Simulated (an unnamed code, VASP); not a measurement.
# Cross-check of SnSe between VASP and the unnamed code

Aim: how closely do two programs agree when they are given the same cell, functional and k mesh?

Main program and level: unnamed code; plane waves, with VASP 6.6.1 beside it; band structure at HSE06 and band structure at r2SCANh with an exact-exchange share of 0.1.

The database entry behind the starting cell differs from later determinations by our own check (a about 1 % short), so it need not match the best structure at ambient conditions.

## Step 1: The structure

Symmetry: Pnma, No. 62, orthorhombic system. Conventional cell: a = 11.370 Å, b = 4.186 Å, c = 4.439 Å, α = 90.00°, β = 90.00°, γ = 90.00°. Nearest to Sn lie 5 Se at 2.72 to 3.34 Å. Se has 5 Sn at 2.72 to 3.34 Å nearest. Farther neighbours and most contacts between anions are not listed.

## Step 2: unnamed code: band structure, HSE06

The unnamed code runs on its default PAW (the set named soft_2) files.

The same path points are solved in both programs, so levels can be compared one by one.

Contents of input.yaml:

```yaml
crystal:
  lattice:
    - [11.37, 0.0, 0.0]
    - [0.0, 4.186, 0.0]
    - [0.0, 0.0, 4.439]
  atoms:
    - { symbol: Sn, position: [0.1187, 0.25, 0.0988] }
    - { symbol: Sn, position: [0.3813, 0.75, 0.5988] }
    - { symbol: Sn, position: [0.6187, 0.25, 0.4012] }
    - { symbol: Sn, position: [0.8813, 0.75, 0.9012] }
    - { symbol: Se, position: [0.8555, 0.25, 0.4828] }
    - { symbol: Se, position: [0.6445, 0.75, 0.9828] }
    - { symbol: Se, position: [0.3555, 0.25, 0.0172] }
    - { symbol: Se, position: [0.1445, 0.75, 0.5172] }
hamiltonian:
  xc: { exchange: pbe, correlation: pbe, exx: { coeff: 0.25, omega: 0.2 } }
  pseudopotentials: { kind: paw }
kpoints:
  mp_grid: { grid: [2, 4, 3] }
  band_path:
    path:
      - [0.0, 0.0, 0.0]
      - [0.0, 0.3, 0.0]
      - [0.0, 0.5, 0.0]
      - [0.0, 0.5, 0.5]
      - [0.0, 0.0, 0.4]
      - [0.0, 0.0, 0.3]
      - [0.1, 0.0, 0.0]
      - [0.5, 0.2, 0.0]
      - [0.5, 0.5, 0.2]
      - [0.5, 0.2, 0.5]
      - [0.5, 0.0, 0.2]
      - [0.4, 0.0, 0.5]
      - [0.1, 0.5, 0.0]
      - [0.5, 0.5, 0.5]
    npoints: 1
scf:
  occupations: { method: gaussian, width: 0.02 }
  n_extra_bands: 10
output:
  forces: true
  stress: true
  eigenvalues: true
  write_density: true
  write_potential: true
  elf: true
  volumetric_format: npy
```

Started as:

```sh
$ dft run input.yaml --threads 4 --pin off --max-ram 9216MiB --backend cpu --events-out ev --progress --plain --runs-dir out
```

Numbers of over 12 decimals in the logs are rounded to 6 here.

Log:

```text
Warning: output.stress: scf.convergence.dr2_threshold = 1e-7 eV (the SCF's general default) is looser than the 8e-10 eV advised for a printed stress (1e-10 eV for each atom of the cell: 8). What an SCF threshold leaves in a stress goes as its square root, and in the free energy as the threshold itself, and one threshold admits the most on a small cell: [figures from the program's tests cut] Set scf.convergence.dr2_threshold to 8e-10 eV or tighter. The threshold is an SCF's pass mark: one that does not reach it within its budget of iterations ends unconverged, or closes short of it on a stop that the run arms, and scf.convergence.dr2_threshold's page says what that costs each kind of run
Warning: output.stress: scf.exx.energy_threshold = 1e-6 eV is looser than the 8e-8 eV advised for a stress under a hybrid functional (1e-8 eV for each atom of the cell: 8). Every SCF of the exchange loop can meet its threshold on dr2 while the loop round them stops early: no threshold on dr2 bounds what that leaves in the stress. Set scf.exx.energy_threshold to 8e-8 eV or tighter. The threshold is the loop's pass mark: a loop that does not reach it within its budget of cycles ends unconverged, and scf.exx.energy_threshold's page has the law
scf.n_extra_bands = 10 over 60 filled bands (N_el = 120.0): the run solves 70 bands
Engine: dft, aarch64-unknown-linux-gnu
Pseudopotentials: kind: paw
Pseudopotential: Sn, paw, valence charge 14, recommended cutoff 420 eV (normal), Sn.paw
Pseudopotential: Se, paw, valence charge 16, recommended cutoff 420 eV (normal), Se.paw
Functional definition: unnamed
  parameter a_1 = 0.25
  parameter omega_1 = 0.2/angstrom
  exchange = pbe_x + (-a_1)*pbe_x_sr(omega_1) + a_1*exact_x_sr(omega_1)
  correlation = pbe_c
Crystal: 8 atoms, lattice volume = 211.273 Å³
Basis set: ecut = 420 eV, 4127 PW (Γ), exchange–correlation on 160×60×60 points (8 copies of the dense FFT grid, shifted against one another)
Bands: 70, of which v1, the nominal top of the filled ones, is band 60 counted from 1 (59 counted from 0)
Symmetry: 8 space group operations
Space group: Pnma (ITA 62), of the structure as read, at distance tolerance 6.0e-5 Å
k-points: 12 of 24
Non-local potential: Sn, projectors of the file, l = 0: 2, l = 1: 2, l = 2: 2, l = 3: 2
Non-local potential: Se, projectors of the file, l = 0: 2, l = 1: 2, l = 2: 3, l = 3: 1
PAW form: soft (Blöchl's): semilocal exchange-correlation on the pseudo side does not see the compensation charge
PAW frozen core: Sn, regenerated for the run's functional, and the local potential with it (the file was generated under x = pbe(κ = 0.804, μ = 0.219515), c = pbe(β = 0.066725))
PAW frozen core: Se, regenerated for the run's functional, and the local potential with it (the file was generated under x = pbe(κ = 0.804, μ = 0.219515), c = pbe(β = 0.066725))
PAW one-centre angular grid: Sn, 590 points (default); XC on 64 Gauss nodes
PAW one-centre angular grid: Se, 590 points (default); XC on 64 Gauss nodes
Initial density: superposition of atomic densities (neutral atoms: chi_scale 0, normalization atom), corrected by the library's trained network
Initial wavefunctions: pseudopotential atomic-orbital guess
Functional: x = pbe(κ = 0.804, μ = 0.219515), c = pbe(β = 0.066725), warm-up for x = pbe(κ = 0.804, μ = 0.219515) + 0.25 (exact − pbe) at short range (hse, ω = 0.2 Å⁻¹), c = pbe(β = 0.066725)
SCF iter   1: F=—  HF=-45976.567704 eV  |F-HF|=—  |Δ(HF+E_count)|=         —  Δρ=1.44e-3  dr2=4.52e-3  ethr=1.77e-3  ⟨swp⟩=6.5  Hψ=3220  notcnv=0
preconditioner: auto → none  [insulator: Δε(μ)=0.754 eV  Ē_g=16.434 eV  σ=0.020 eV  W_gap=1.00  n_scr=56 (ndim 8)  ℏωp=22.8 eV  f_vac=0.001  D(μ)=0.00/eV (n_scr^D=0)]
SCF iter   2: F=—  HF=-45976.569952 eV  |F-HF|=—  |Δ(HF+E_count)|=   2.25e-3  Δρ=6.87e-4  dr2=1.15e-3  ethr=3.76e-6  ⟨swp⟩=4.2  Hψ=2938  notcnv=0
SCF iter   3: F=—  HF=-45976.570040 eV  |F-HF|=—  |Δ(HF+E_count)|=   8.82e-5  Δρ=3.38e-4  dr2=2.28e-4  ethr=9.61e-7  ⟨swp⟩=4.0  Hψ=2208  notcnv=0
SCF iter   4: F=-45976.570163 eV  HF=-45976.570140 eV  |F-HF|=2.34e-5  |Δ(HF+E_count)|=   9.98e-5  Δρ=1.63e-4  dr2=3.70e-5  ethr=1.90e-7  ⟨swp⟩=3.0  Hψ=1760  notcnv=0
SCF 1 stopped early in 4 iterations: F = -45976.570163 eV  dr2 = 3.70e-5
  greatest PAW one-centre occupation: 1.000 electrons in one spin orbital (limit 2), on the Se atom at site 6 (counted from 0), in its partial waves of l = 2
Initial density: handed on by an earlier stage of this run
Initial wavefunctions: those handed on with the density
Functional: x = pbe(κ = 0.804, μ = 0.219515) + 0.25 (exact − pbe) at short range (hse, ω = 0.2 Å⁻¹), c = pbe(β = 0.066725)
Exchange kernel: α = 0.2500, screened, ω = 0.2000 Å⁻¹, Wigner–Seitz truncation, v(0) = 1108.4408 eV·Å³, q-mesh 2×4×3, nearest image of the exchange supercell L = 13.32 Å, pair-density grid 48×20×20, without the augmentation charges, whose exchange is taken in its separable form by FFT convolution over the k-point mesh (sized by the pseudopotential files, 80×30×30 at the most), smooth part of the exact exchange by density-matrix convolution
Frozen-core exchange: fock
SCF iter   1: F=—  HF=-45998.872225 eV  |F-HF|=—  |Δ(HF+E_count)|=         —  Δρ=5.10e-3  dr2=5.19e-2  ethr=3.08e-7  ⟨swp⟩=10.5  Hψ=4576  notcnv=0
[...]
greatest PAW one-centre occupation: 1.000 electrons in one spin orbital (limit 2), on the Se atom at site 7 (counted from 0), in its partial waves of l = 2
hybrid outer 1: dexx = +3.207e-2 eV, tail = 3.51e-4 eV
Exchange kernel: α = 0.2500, screened, ω = 0.2000 Å⁻¹, Wigner–Seitz truncation, v(0) = 1108.4408 eV·Å³, q-mesh 2×4×3, nearest image of the exchange supercell L = 13.32 Å, pair-density grid 48×20×20, without the augmentation charges, whose exchange is taken in its separable form by FFT convolution over the k-point mesh (sized by the pseudopotential files, 80×30×30 at the most), smooth part of the exact exchange by density-matrix convolution
Frozen-core exchange: fock
SCF iter   1: F=—  HF=-45998.867174 eV  |F-HF|=—  |Δ(HF+E_count)|=         —  Δρ=4.67e-5  dr2=4.85e-6  ethr=1.46e-6  ⟨swp⟩=4.6  Hψ=1792  notcnv=0
preconditioner: auto → none  [insulator: Δε(μ)=1.201 eV  Ē_g=9.677 eV  σ=0.020 eV  W_gap=1.00  n_scr=56 (ndim 8)  ℏωp=16.2 eV  f_vac=0.001  D(μ)=0.00/eV (n_scr^D=0)]
SCF iter   2: F=—  HF=-45998.867184 eV  |F-HF|=—  |Δ(HF+E_count)|=   9.61e-6  Δρ=2.88e-5  dr2=1.74e-6  ethr=3.56e-9  ⟨swp⟩=5.0  Hψ=3003  notcnv=0
SCF iter   3: F=—  HF=-45998.867184 eV  |F-HF|=—  |Δ(HF+E_count)|=   3.42e-7  Δρ=1.18e-5  dr2=8.03e-7  ethr=9.69e-10  ⟨swp⟩=3.0  Hψ=1731  notcnv=0
SCF iter   4: F=—  HF=-45998.867188 eV  |F-HF|=—  |Δ(HF+E_count)|=   4.01e-6  Δρ=9.87e-6  dr2=3.63e-7  ethr=7.91e-11  ⟨swp⟩=5.0  Hψ=3346  notcnv=0
SCF iter   5: F=—  HF=-45998.867187 eV  |F-HF|=—  |Δ(HF+E_count)|=   1.11e-7  Δρ=2.33e-6  dr2=2.18e-8  ethr=7.91e-11  ⟨swp⟩=4.5  Hψ=2174  notcnv=0
SCF iter   6: F=—  HF=-45998.867188 eV  |F-HF|=—  |Δ(HF+E_count)|=   8.12e-8  Δρ=1.15e-6  dr2=5.05e-9  ethr=8.64e-12  ⟨swp⟩=5.2  Hψ=2395  notcnv=0
SCF iter   7: F=-45998.867188 eV  HF=-45998.867188 eV  |F-HF|=1.16e-10  |Δ(HF+E_count)|=   1.58e-9  Δρ=2.57e-7  dr2=1.19e-9  ethr=3.43e-12  ⟨swp⟩=3.2  Hψ=1647  notcnv=0
SCF 3 converged in 7 iterations: F = -45998.867188 eV  dr2 = 1.19e-9
  Residual-converged pass: ⟨swp⟩=3.4  Hψ=2175  notcnv=0  max |occ|·‖R‖ = 8.7e-7 eV (tolerance 8.9e-7 eV)  dr2=1.15e-9  dr2_onsite=3.06e-11  max |Δocc| = 0.0e0
hybrid outer 2: dexx = +4.055e-6 eV, tail = 1.36e-7 eV, Δε = 3.05e-3 eV (about 1.15e-4 eV left of the loop's levels), ΔF = 1.69e-2 eV/Å (tail 2.96e-3)
Exchange kernel: α = 0.2500, screened, ω = 0.2000 Å⁻¹, Wigner–Seitz truncation, v(0) = 1108.4408 eV·Å³, q-mesh 2×4×3, nearest image of the exchange supercell L = 13.32 Å, pair-density grid 48×20×20, without the augmentation charges, whose exchange is taken in its separable form by FFT convolution over the k-point mesh (sized by the pseudopotential files, 80×30×30 at the most), smooth part of the exact exchange by density-matrix convolution
Frozen-core exchange: fock
SCF iter   1: F=—  HF=-45998.867187 eV  |F-HF|=—  |Δ(HF+E_count)|=         —  Δρ=1.33e-6  dr2=3.62e-9  ethr=5.65e-10  ⟨swp⟩=6.7  Hψ=2096  notcnv=0
preconditioner: auto → none  [insulator: Δε(μ)=1.201 eV  Ē_g=9.678 eV  σ=0.020 eV  W_gap=1.00  n_scr=56 (ndim 8)  ℏωp=16.2 eV  f_vac=0.001  D(μ)=0.00/eV (n_scr^D=0)]
SCF iter   2: F=-45998.867187 eV  HF=-45998.867187 eV  |F-HF|=1.31e-10  |Δ(HF+E_count)|=   1.09e-9  Δρ=3.55e-7  dr2=1.11e-9  ethr=2.28e-12 (applied; sched 2.22e-12)  ⟨swp⟩=4.4  Hψ=2782  notcnv=0
SCF 4 converged in 2 iterations: F = -45998.867187 eV  dr2 = 1.11e-9
  Residual-converged pass: ⟨swp⟩=2.2  Hψ=1468  notcnv=0  max |occ|·‖R‖ = 1.1e-6 eV (tolerance 1.1e-6 eV)  dr2=1.11e-9  dr2_onsite=1.50e-10  max |Δocc| = 0.0e0
hybrid outer 3: dexx = +3.093e-9 eV, tail = 2.64e-9 eV, Δε = 4.09e-5 eV (about 8.02e-6 eV left of the loop's levels), ΔF = 1.30e-4 eV/Å (tail 4.12e-4)
NSCF: frozen V_eff on 14 k-points
hybrid SCF converged: 3 outer / 16 inner (+4 warm-up), last move |dexx| = 3.09e-9 eV, tail = 2.64e-9 eV
Stability not checked: this state was not tested for a lower state beside it, because the functional holds exact exchange (a hybrid, or Hartree-Fock), whose exchange loop this test does not read (fock_operator; see scf.lower_state_search)
Free energy (F): -45998.867187 eV
Frozen-core exchange: fock
Harris-Foulkes:  -45998.867187 eV  (|F-HF|=1.31e-10)
Internal energy: -45998.867187 eV  (E = F + TS)
E sigma→0 (E₀):  -45998.867187 eV
Fermi energy:    9.468937 eV
--- Per-component energies (eV) ---
  E_band       = -2166.287290
  E_kinetic    = 1211.708124
  E_local      = -13174.851046  (includes V_loc(G=0)·N_el)
  E_nonlocal   = -2520.223257
  E_hartree    = 6965.150001
  E_xc         = -1537.664043
  E_vxc        = -623.596515  (∫ρ·V_xc dr)
  E_exx        = -419.604641  (= α·E_x^exact, valence–valence)
  E_paw        = -24190.079681  (= ΣΔE_a)
  E_vpaw       = -150.413651  (= ΣTr[D̂ρ^β])
  E_aug_tail   = -0.002410  (compensation charges beyond the density's cutoff)
  E_ewald      = -12330.055503
  E_core_change = -3.244731  (= ΣΔE_core)
  E_smearing   = -0.000000  (= −TS)
  E_closure    = -0.000000  (closes the sum)
  Σ components = -45998.867187   (vs F -45998.867187, Δ=7.28e-12)
--- Forces (eV/Å), atoms counted from 1 ---
  atom   1  Sn    -0.01257107     0.00000000     0.13621175
  atom   2  Sn     0.01257107     0.00000000     0.13621175
  atom   3  Sn    -0.01257107     0.00000000    -0.13621175
  atom   4  Sn     0.01257107     0.00000000    -0.13621175
  atom   5  Se     0.14138363     0.00000000     0.15682024
  atom   6  Se    -0.14138363     0.00000000     0.15682024
  atom   7  Se     0.14138363     0.00000000    -0.15682024
  atom   8  Se    -0.14138363     0.00000000    -0.15682024
  max |Σ_I F_I| component: 0.00e0 eV/Å
--- Stress (GPa, compression-positive) ---
        2.798129       0.000000       0.000000
        0.000000      -0.038515       0.000000
        0.000000       0.000000       0.172068
  P = ⅓ Tr σ = 0.9772 GPa (9.772 kbar)
--- Band table (eV; the first three rows and the last of 12) ---
  k-point 0: bands = [... 56 lower, 7.0355, 7.6203, 8.0190, 8.2354, 10.0694, 12.3642, 12.4364, 12.4364, ... 6 higher]
  k-point 1: bands = [... 56 lower, 7.4747, 8.1597, 8.3806, 8.8683, 10.2426, 10.8132, 10.8864, 11.0088, ... 6 higher]
  k-point 2: bands = [... 56 lower, 7.1864, 7.9573, 8.0050, 8.6548, 10.2634, 10.5717, 11.7668, 11.8646, ... 6 higher]
  k-point 11: bands = [... 56 lower, 7.1114, 7.1114, 7.1114, 7.1114, 12.0936, 12.0936, 12.0936, 12.0936, ... 6 higher]
```

It took 3.9 min on 4 threads of Arm Neoverse V1, shared host; peak memory 3.4 GiB.

(Part 1 of 3 ends here.)

[Lines on the potential files, build, host, timing and source positions are cut from VASP's logs without a mark.]

[Logs are printed without paths, hosts, clocks, repeated set-up lines and the standing remarks that a program may print on its own settings, such as how far it seeks lower states.]

[Hosts, paths, dates, database ids (printed as entryN), source tags and the programs' standing remarks are cut or masked in the printed files.]
